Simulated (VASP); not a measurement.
Given:

```
MoTe2
1.0
    1.73621    -3.00720     0.00000
    1.73621     3.00720     0.00000
    0.00000     0.00000    13.70969
Te Mo
4 2
Direct
  0.33333   0.66667   0.88130
  0.66667   0.33333   0.38130
  0.66667   0.33333   0.11870
  0.33333   0.66667   0.61870
  0.33333   0.66667   0.25000
  0.66667   0.33333   0.75000
```

Level of theory: LDA (Ceperley-Alder, Perdew-Zunger), VASP's LDA PAW potentials (set 64) (plane waves; VASP). Settings: 400 eV cut-off, 17×17×4 Γ-centred mesh, Gaussian smearing of 0.010 eV, potentials Te Mo_sv.

Question: Give the direction-averaged independent-particle dielectric function (no local fields, no excitons; a broadening of 0.1 eV leaves a tail below the gap, and fine structure carries the noise of the k-mesh).

Answer: 
```
ħω (eV)     ε₁     ε₂
-------  -----  -----
0.00     19.43   0.00
0.30     19.71   0.00
0.70     21.20   0.00
1.10     25.35   1.20
1.50     25.92  14.66
1.90     18.01  15.91
2.30     15.88  16.77
2.70     11.48  18.69
3.00      9.77  18.92
3.40      8.39  19.77
3.80      4.15  20.17
4.20     -0.17  18.71
4.60     -2.04  13.83
5.00     -4.88  13.19
5.40     -4.53   7.52
5.80     -2.82   6.19
6.10     -2.00   6.33
6.50     -1.82   6.50
6.90     -0.96   4.70
7.30     -0.67   5.24
7.70     -0.50   5.06
8.10     -0.77   6.44
8.50     -1.68   6.82
8.90     -2.86   6.01
9.20     -3.35   4.37
9.60     -3.00   4.47
10.00    -3.38   3.20
10.40    -2.70   2.25
10.80    -2.23   2.18
11.20    -1.89   2.17
11.60    -1.79   1.94
12.00    -1.69   1.96
```
ε₂ peaks at 1.8 eV (height 24.9), 2.6 eV (height 22.5), 3.6 eV (height 22.4), 4.8 eV (height 17.6), 8.7 eV (height 7.9); ε₁(0) averages 19.43, so the electronic refractive index below the gap tends to √19.43 = 4.41.

The compound is MoTe2 in the 2H layered structure. It was relaxed first.
